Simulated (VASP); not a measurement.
## Which face does Al expose?

How do surface energy, work function and relaxation of Al depend on the face?

Method: r2SCAN; plane waves and PAW (Al), in VASP 6.6.1.

**1. Starting point**

Symmetry: Fm-3m, No. 225, cubic system. The conventional cell has a = 4.050 Å, b = 4.050 Å, c = 4.050 Å, α = 90.00°, β = 90.00°, γ = 90.00°. Nearest to Al lie 12 Al at 2.86 Å.

**2. The bulk reference, job relaxation, k-mesh 16×16×16**

The bulk crystal is relaxed first, so that the slabs are cut at this functional's lattice.

INCAR reads:

```
SYSTEM = Al
PREC = Accurate
ENCUT = 420
EDIFF = 1E-06
NELM = 120
ISMEAR = 1
SIGMA = 0.15
LREAL = .FALSE.
ALGO = Normal
METAGGA = R2SCAN
LASPH = .TRUE.
NBANDS = 7
LORBIT = 11
LWAVE = .FALSE.
LCHARG = .FALSE.
KPAR = 4
IBRION = 2
NSW = 30
ISIF = 3
EDIFFG = -0.01
POTIM = 0.4
```

POSCAR reads:

```
Al
1.0
    0.0000000000      2.0250000000      2.0250000000
    2.0250000000      0.0000000000      2.0250000000
    2.0250000000      2.0250000000      0.0000000000
Al
1
Direct
    0.0000000000      0.0000000000      0.0000000000
```

KPOINTS reads:

```
Automatic mesh
0
Gamma
16 16 16
0 0 0
```

Potentials, in the order of the species: Al (PBE family, release 64).

The run is started by

```sh
> mpirun -np 4 vasp_std
```

Log:

```text
[banner, memory and clock lines left out]
running    4 mpi-ranks, on    1 nodes
 distrk:  each k-point on    1 cores,    4 groups
 distr:  one band on    1 cores,    1 groups

 POSCAR found type information on POSCAR Al
 POSCAR found :  1 types and       1 ions
|                                                                             |
|               ----> ADVICE to this user running VASP <----                  |
|                                                                             |
|     You enforced a specific xc type in the INCAR file but a different       |
|     [... a line on the potential file left out ...]
|     I HOPE YOU KNOW WHAT YOU ARE DOING!                                     |
|                                                                             |

 LDA part: xc-table for (None), standard interpolation
 POSCAR, INCAR and KPOINTS ok, starting setup
 FFT: planning ... GRIDC
 FFT: planning ... GRID_SOFT
 FFT: planning ... GRID
 WAVECAR not read
 entering main loop
       N       E                     dE             d eps       ncg     rms          rms(c)
DAV:   1    -0.581587055352E+01   -0.58159E+01   -0.75481E+02  2079   0.193E+02
DAV:   2    -0.691489110518E+01   -0.10990E+01   -0.10731E+01  2765   0.189E+01
DAV:   3    -0.692211639638E+01   -0.72253E-02   -0.72220E-02  2842   0.165E+00
DAV:   4    -0.692213293270E+01   -0.16536E-04   -0.16537E-04  3094   0.648E-02
DAV:   5    -0.692213294433E+01   -0.11627E-07   -0.10920E-07  2821   0.133E-03    0.295E+00
DAV:   6    -0.673324681181E+01    0.18889E+00   -0.64378E-02  2128   0.111E+00    0.181E+00
DAV:   7    -0.673434357778E+01   -0.10968E-02   -0.53589E-03  2618   0.746E-01    0.450E-01
DAV:   8    -0.673431941669E+01    0.24161E-04   -0.56521E-05  3045   0.782E-02    0.746E-02
DAV:   9    -0.673424435731E+01    0.75059E-04   -0.30797E-05  2653   0.471E-02    0.309E-02
DAV:  10    -0.673425414637E+01   -0.97891E-05   -0.36675E-07  3129   0.439E-03    0.316E-03
DAV:  11    -0.673425421958E+01   -0.73216E-07   -0.30688E-09  1561   0.485E-04
   1 F= -.67342542E+01 E0= -.67343610E+01  d E =-.673425E+01
 curvature:   0.00 expect dE= 0.000E+00 dE for cont linesearch  0.000E+00
 trial: gam= 0.00000 g(F)=  0.000E+00 g(S)=  0.182E-01 ort = 0.000E+00 (trialstep = 0.100E+01)
 search vector abs. value=  0.182E-01
 bond charge predicted
       N       E                     dE             d eps       ncg     rms          rms(c)
DAV:   1    -0.674282923754E+01   -0.85751E-02   -0.88244E-02  2499   0.145E+00    0.405E-01
DAV:   2    -0.674358765169E+01   -0.75841E-03   -0.11843E-03  2926   0.236E-01    0.102E-01
DAV:   3    -0.674358194737E+01    0.57043E-05   -0.29447E-05  2492   0.465E-02    0.510E-02
DAV:   4    -0.674359103235E+01   -0.90850E-05   -0.12516E-05  2737   0.320E-02    0.288E-02
DAV:   5    -0.674358337652E+01    0.76558E-05   -0.25715E-07  2296   0.324E-03    0.512E-03
DAV:   6    -0.674358143987E+01    0.19366E-05   -0.96108E-09  1246   0.657E-04    0.193E-04
DAV:   7    -0.674358163529E+01   -0.19542E-06   -0.91458E-10  1155   0.230E-04
   2 F= -.67435816E+01 E0= -.67436682E+01  d E =-.932742E-02
 trial-energy change:   -0.009327  1 .order   -0.008929   -0.018216    0.000358
 step:   0.9829(harm=  0.9807)  dis= 0.00000  next Energy=    -6.743585 (dE=-0.933E-02)
 reached required accuracy - stopping structural energy minimisation
```

Run time: 21 s. Hardware: 4 MPI ranks of AMD EPYC 7R13 (Zen 3), shared host; peak memory 0.39 GiB; 80 s of CPU time.

Lines that name or quote the potential files are left out of all logs, and their timing lines are given in words.

From OUTCAR (step 2):

```text
ion  position               nearest neighbor table
   1  0.000  0.000  0.000-

  LATTYP: Found a face centered cubic cell.
 ALAT       =     4.0500000000

 Subroutine GETGRP returns: Found 48 space group operations
 (whereof 48 operations were pure point group operations)

The static configuration has the point symmetry O_h .

 Found    145 irreducible k-points:

   k-points           NKPTS =    145   k-points in BZ     NKDIM =    145   number of bands    NBANDS=      7

   dimension x,y,z NGX =    20 NGY =   20 NGZ =   20
   dimension x,y,z NGXF=    40 NGYF=   40 NGZF=   40

   ENCUT  =  420.0 eV  30.87 Ry    5.56 a.u.   4.79  4.79  4.79*2*pi/ulx,y,z

   NELECT =       3.0000    total number of electrons

 k-points in reciprocal lattice and weights: Automatic mesh
   0.00000000  0.00000000  0.00000000       0.000
   0.06250000  0.00000000  0.00000000       0.002
   0.12500000  0.00000000  0.00000000       0.002
   0.18750000  0.00000000  0.00000000       0.002
   0.25000000  0.00000000  0.00000000       0.002
   0.31250000  0.00000000  0.00000000       0.002
   0.37500000  0.00000000  0.00000000       0.002
   0.43750000  0.00000000  0.00000000       0.002
   0.50000000  0.00000000  0.00000000       0.001
[...]
-0.31250000  0.50000000  0.18750000       0.003
  -0.25000000  0.50000000  0.25000000       0.001

 average (electrostatic) potential at core
       1 -75.0926

 E-fermi :   8.4714

 k-point     1 :       0.0000    0.0000    0.0000
  band No.  band energies     occupation
      1      -3.6867      2.00000
      2      21.9882      0.00000
      3      21.9882      0.00000
      4      21.9882      0.00000
      5      24.2152      0.00000
      6      24.2152      0.00000
    ...

 k-point     2 :       0.0625    0.0000    0.0000
  band No.  band energies     occupation
      1      -3.5708      2.00000
      2      20.1720      0.00000
      3      21.6784      0.00000
      4      21.6784      0.00000
      5      24.6849      0.00000
      6      24.7101      0.00000
    ...

 k-point     3 :       0.1250    0.0000    0.0000
  band No.  band energies     occupation
      1      -3.2240      2.00000
      2      17.4640      0.00000
      3      21.1380      0.00000
      4      21.1380      0.00000
      5      24.5847      0.00000
      6      25.7627      0.00000
    ...

  Total        0.0077879      0.0077879      0.0077879     -0.0000000      0.0000000      0.0000000
  in kB        0.7869092      0.7869092      0.7869092     -0.0000000      0.0000000      0.0000000
  external PRESSURE =       0.7869092 kB  Pullay stress =       0.0000000 kB

  energy-cutoff  :      420.00
  volume of cell :       15.86
      direct lattice vectors                 reciprocal lattice vectors
    -0.000000000  1.994000531  1.994000531    -0.250752190  0.250752190  0.250752190
     1.994000531 -0.000000000  1.994000531     0.250752190 -0.250752190  0.250752190
     1.994000531  1.994000531  0.000000000     0.250752190  0.250752190 -0.250752190

 POSITION                                       TOTAL-FORCE (eV/Angst)
 -----------------------------------------------------------------------------------
      0.00000      0.00000      0.00000         0.000000      0.000000     -0.000000
 -----------------------------------------------------------------------------------
    total drift:                               -0.000000     -0.000000     -0.000000

  FREE ENERGIE OF THE ION-ELECTRON SYSTEM (eV)
  ---------------------------------------------------
  free  energy   TOTEN  =        -6.7435816353 eV

  energy  without entropy=       -6.7438414503  energy(sigma->0) =       -6.74366824

 reached required accuracy - stopping structural energy minimisation

 total charge
# of ion       s       p       d       tot
------------------------------------------
    1        0.418   0.369   0.000   0.786

[... 3 further parts left out ...]
```

This run has no spin polarisation. Its electron count is odd, so without a moment it is a metal by construction. The PAW data sets were made with PBE, which is usual practice but a small mismatch for other functionals. The run keeps the 48 symmetry operations of its start, so it cannot find a distortion of lower symmetry.

The steps of the relaxation:

```tsv
step	energy less that of the first step (eV)	largest force (eV/Å)	pressure (GPa)	volume (Å³)
1	0.0000	0.0000	-3.83	16.61
2	-0.0093	0.0000	0.08	15.86
```

```tsv
conventional cell, symmetrised	before	after	change
a (Å)	4.050	3.988	-1.5 %
b (Å)	4.050	3.988	-1.5 %
c (Å)	4.050	3.988	-1.5 %
volume (Å³/atom)	16.61	15.86	-4.5 %
```

The relaxed structure:

```xyz
1
Lattice="0.0000 1.9940 1.9940 1.9940 0.0000 1.9940 1.9940 1.9940 0.0000" Properties=species:S:1:pos:R:3 pbc="T T T"
Al    0.0000    0.0000    0.0000
```

Numbers from this step:

- electronic cycles: 18
- electrons: 3
- free energy (TOTEN): -6.744 eV
- energy at zero smearing: -6.744 eV
- Fermi energy: 8.471 eV
- metallic: yes

The run ended after 2 ionic steps, 0.009 eV below its first step, once forces and stress met EDIFFG = -0.01.

Energy at zero smearing: -6.74367 eV.

**3. The bulk reference, job self-consistent run, k-mesh 20×20×20**

INCAR reads:

```
SYSTEM = Al
PREC = Normal
ENCUT = 320
EDIFF = 1E-06
NELM = 120
ISMEAR = 1
SIGMA = 0.15
LREAL = .FALSE.
ALGO = Normal
METAGGA = R2SCAN
LASPH = .TRUE.
NBANDS = 7
LORBIT = 11
LWAVE = .FALSE.
LCHARG = .FALSE.
KPAR = 4
```

POSCAR reads:

```
Al
1.0
    0.0000000000      1.9940005314      1.9940005314
    1.9940005314      0.0000000000      1.9940005314
    1.9940005314      1.9940005314      0.0000000000
Al
1
Direct
    0.0000000000      0.0000000000      0.0000000000
```

KPOINTS reads:

```
Automatic mesh
0
Gamma
20 20 20
0 0 0
```

The run is started by

```sh
> mpirun -np 4 vasp_std
```

Log:

```text
[banner, memory and clock lines left out]
running    4 mpi-ranks, on    1 nodes
 distrk:  each k-point on    1 cores,    4 groups
 distr:  one band on    1 cores,    1 groups

 POSCAR found type information on POSCAR Al
 POSCAR found :  1 types and       1 ions
 [... a notice as in an earlier step ...]

 LDA part: xc-table for (None), standard interpolation
 POSCAR, INCAR and KPOINTS ok, starting setup
 FFT: planning ... GRIDC
 FFT: planning ... GRID_SOFT
 FFT: planning ... GRID
 WAVECAR not read
 entering main loop
       N       E                     dE             d eps       ncg     rms          rms(c)
DAV:   1    -0.605332363160E+01   -0.60533E+01   -0.65388E+02  4165   0.145E+02
DAV:   2    -0.690778891633E+01   -0.85447E+00   -0.83551E+00  5194   0.167E+01
DAV:   3    -0.691116007802E+01   -0.33712E-02   -0.33569E-02  4669   0.107E+00
DAV:   4    -0.691116599490E+01   -0.59169E-05   -0.59164E-05  5502   0.388E-02
DAV:   5    -0.691116600125E+01   -0.63473E-08   -0.57115E-08  4753   0.803E-04    0.320E+00
DAV:   6    -0.673642324324E+01    0.17474E+00   -0.65619E-02  3745   0.111E+00    0.195E+00
DAV:   7    -0.673627531566E+01    0.14793E-03   -0.35234E-03  4788   0.511E-01    0.444E-01
DAV:   8    -0.673630342511E+01   -0.28109E-04   -0.43094E-05  4970   0.531E-02    0.942E-02
DAV:   9    -0.673619641694E+01    0.10701E-03   -0.33532E-05  4865   0.323E-02    0.860E-02
DAV:  10    -0.673622773617E+01   -0.31319E-04   -0.15943E-06  5313   0.593E-03    0.477E-03
DAV:  11    -0.673622768934E+01    0.46837E-07   -0.57924E-09  2597   0.569E-04
   1 F= -.67362277E+01 E0= -.67361366E+01  d E =-.273317E-03
```

Wall time 5.8 s (4 MPI ranks); peak memory 0.32 GiB; 20 s of CPU time.

Parts of OUTCAR (step 3):

```text
  LATTYP: Found a face centered cubic cell.
 ALAT       =     3.9880010628

The static configuration has the point symmetry O_h .

 Found    256 irreducible k-points:

   k-points           NKPTS =    256   k-points in BZ     NKDIM =    256   number of bands    NBANDS=      7

   dimension x,y,z NGX =    12 NGY =   12 NGZ =   12
   dimension x,y,z NGXF=    24 NGYF=   24 NGZF=   24

   ENCUT  =  320.0 eV  23.52 Ry    4.85 a.u.   4.11  4.11  4.11*2*pi/ulx,y,z

   NELECT =       3.0000    total number of electrons

 E-fermi :   8.4923

 k-point     1 :       0.0000    0.0000    0.0000
  band No.  band energies     occupation
      1      -3.6862      2.00000
      2      22.0156      0.00000
      3      22.0157      0.00000
      4      22.0157      0.00000
      5      24.2168      0.00000
      6      24.2168      0.00000
    ...

 k-point     2 :       0.0500    0.0000    0.0000
  band No.  band energies     occupation
      1      -3.6121      2.00000
      2      20.6992      0.00000
      3      21.7999      0.00000
      4      21.8000      0.00000
      5      24.5519      0.00000
      6      24.5520      0.00000
    ...

  Total       -0.0129552     -0.0129552     -0.0129552     -0.0000000      0.0000000      0.0000000
  in kB       -1.3090232     -1.3090232     -1.3090232     -0.0000000      0.0000000      0.0000000
  external PRESSURE =      -1.3090232 kB  Pullay stress =       0.0000000 kB

  energy-cutoff  :      320.00
  volume of cell :       15.86
      direct lattice vectors                 reciprocal lattice vectors
     0.000000000  1.994000531  1.994000531    -0.250752190  0.250752190  0.250752190
     1.994000531  0.000000000  1.994000531     0.250752190 -0.250752190  0.250752190
     1.994000531  1.994000531  0.000000000     0.250752190  0.250752190 -0.250752190

 POSITION                                       TOTAL-FORCE (eV/Angst)
 -----------------------------------------------------------------------------------
      0.00000      0.00000      0.00000         0.000000      0.000000      0.000000
 -----------------------------------------------------------------------------------
    total drift:                                0.000000      0.000000      0.000000

  FREE ENERGIE OF THE ION-ELECTRON SYSTEM (eV)
  ---------------------------------------------------
  free  energy   TOTEN  =        -6.7362276893 eV

  energy  without entropy=       -6.7359543726  energy(sigma->0) =       -6.73613658

 total charge
# of ion       s       p       d       tot
------------------------------------------
    1        0.417   0.372   0.000   0.789

[... 2 parts as in an earlier step ...]

[... 6 further parts left out ...]
```

Numbers from this step:

```yaml
electronic_cycles: 11
free_energy_toten: -6.736 eV
energy_at_zero_smearing: -6.736 eV
fermi_energy: 8.492 eV
```

Energy at zero smearing: -6.73614 eV.

The run ends at a pressure of -0.13 GPa.

[end of part 1 of 4]

[Lines on the potential files, build, host, timing and source positions are cut from VASP's logs without a mark.]

[Logs are printed without paths, hosts, clocks, repeated set-up lines and the standing remarks that a program may print on its own settings, such as how far it seeks lower states.]

[Hosts, paths, dates, database ids (printed as entryN), source tags and the programs' standing remarks are cut or masked in the printed files.]

[Runs that stopped without an error message from VASP are left out.]

[In band tables of VASP the shares of atoms and orbitals are scaled to a sum of 1 inside the atoms' spheres.]
